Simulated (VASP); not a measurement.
**O (relaxed from the simple-cubic structure, space group Pm-3m): computed properties**

Computed with r2SCAN meta-GGA, VASP's PBE PAW potentials (set 64) (plane waves; VASP).

```
Item                                                                  Result
----------------------------------  ----------------------------------------
space group                                                      Pm-3m (221)
cell                                 a = b = c = 1.970 Å, α = β = γ = 90.00°
volume per atom                                                 7.65 Å³/atom
band gap (over mesh and band path)  none (metal, semimetal or under 0.01 eV)
density                                                           3.47 g/cm³
```

O is modelled in the cubic space group Pm-3m (No. 221), the simple cubic structure, Pearson symbol cP1. Cell: a = 1.970 Å, b = 1.970 Å, c = 1.970 Å, α = 90.00°, β = 90.00°, γ = 90.00°. O on 1a sees no neighbour by this rule. (Neighbours: up to the widest gap in distance over summed covalent radii, below 1.35, at either atom.)

The structure was generated: O was put into the simple-cubic type (Pm-3m), which is hypothetical: real oxygen consists of O₂ molecules, also as a solid at ordinary pressure. No magnetic moments were set, so a magnetic state with another volume may lie lower. It was relaxed first, which changed the volume by -15 %. Symmetry was kept, so distortions that lower it aren't found.
